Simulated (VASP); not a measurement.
Output of a VASP run:

**OSZICAR**
```
       N       E                     dE             d eps       ncg     rms          rms(c)
DAV:   1     0.358714631322E+03    0.35871E+03   -0.20702E+04  1884   0.285E+03
DAV:   2     0.139845046067E+02   -0.34473E+03   -0.33513E+03  1822   0.453E+02
DAV:   3    -0.205540805586E+02   -0.34539E+02   -0.33045E+02  2202   0.185E+02
DAV:   4    -0.217348739047E+02   -0.11808E+01   -0.11646E+01  2568   0.380E+01
DAV:   5    -0.217575546688E+02   -0.22681E-01   -0.22249E-01  2696   0.363E+00    0.173E+01
DAV:   6    -0.198972400374E+02    0.18603E+01   -0.28427E+01  2058   0.125E+02    0.747E+00
DAV:   7    -0.187896189878E+02    0.11076E+01   -0.74243E+00  2232   0.914E+01    0.556E+00
DAV:   8    -0.187590524984E+02    0.30566E-01   -0.46556E-01  2676   0.967E+00    0.351E+00
DAV:   9    -0.187543293763E+02    0.47231E-02   -0.30278E-01  2844   0.137E+01    0.200E+00
DAV:  10    -0.187265824565E+02    0.27747E-01   -0.13803E-01  2952   0.102E+01    0.183E-01
DAV:  11    -0.187274201034E+02   -0.83765E-03   -0.11547E-02  2612   0.122E+00    0.211E-01
DAV:  12    -0.187272618568E+02    0.15825E-03   -0.39534E-04  2800   0.277E-01    0.507E-02
DAV:  13    -0.187272480741E+02    0.13783E-04   -0.13110E-04  2684   0.127E-01    0.115E-02
DAV:  14    -0.187272486282E+02   -0.55410E-06   -0.72733E-06  2126   0.306E-02    0.274E-03
DAV:  15    -0.187272485423E+02    0.85888E-07   -0.20740E-07  1382   0.883E-03
   1 F= -.18727249E+02 E0= -.18726240E+02  d E =-.302668E-02
```

### OUTCAR
```
------------------------ aborting loop because EDIFF is reached ----------------------------------------
  FORCE on cell =-STRESS in cart. coord.  units (eV):
  Direction    XX          YY          ZZ          XY          YZ          ZX
  --------------------------------------------------------------------------------------
  Total        0.0107053      0.0107053      0.0107053      0.0000000      0.0000000     -0.0000000
  in kB        0.3446532      0.3446532      0.3446532      0.0000000      0.0000000     -0.0000000
  external PRESSURE =       0.3446532 kB  Pullay stress =       0.0000000 kB
  volume of cell :       49.77
      direct lattice vectors                 reciprocal lattice vectors
     3.678262276  0.000000000  0.000000000     0.271867508  0.000000000  0.000000000
     0.000000000  3.678262276  0.000000000     0.000000000  0.271867508  0.000000000
     0.000000000  0.000000000  3.678262276     0.000000000  0.000000000  0.271867508
  FREE ENERGIE OF THE ION-ELECTRON SYSTEM (eV)
  ---------------------------------------------------
  free  energy   TOTEN  =       -18.7272485423 eV

  energy  without entropy=      -18.7242218653  energy(sigma->0) =      -18.72623965
```
(Selected blocks of OUTCAR.)

File POSCAR:
```
Cu3Au
1
    3.6782622762     0.0000000000     0.0000000000
    0.0000000000     3.6782622762     0.0000000000
    0.0000000000     0.0000000000     3.6782622762
Cu Au
3 1
Direct
  0.0000000000   0.5000000000   0.5000000000
  0.5000000000   0.0000000000   0.5000000000
  0.5000000000   0.5000000000   0.0000000000
  0.0000000000   0.0000000000   0.0000000000
```

Task: Reconstruct the remaining input files.

Result: This is not unique; one that fits is the input of the run itself, LDA (Ceperley-Alder, Perdew-Zunger), plane waves, VASP's LDA PAW potentials (set 64).

File KPOINTS:
```
Automatic mesh
0
Gamma
8 8 8
0 0 0
```

INCAR:
```
ALGO = Normal
EDIFF = 1E-7
ENCUT = 520
ISIF = 2
ISMEAR = 1
LASPH = T
LCHARG = F
LMAXMIX = 6
LREAL = F
LWAVE = F
NELM = 100
PREC = Accurate
SIGMA = 0.1
SYSTEM = Cu3Au
```

POTCAR, in this order: Cu Au (LDA.64 set). Program: vasp_std.

The compound is Cu3Au in the L1_2 structure. It was relaxed first, which changed the volume by -6 %.
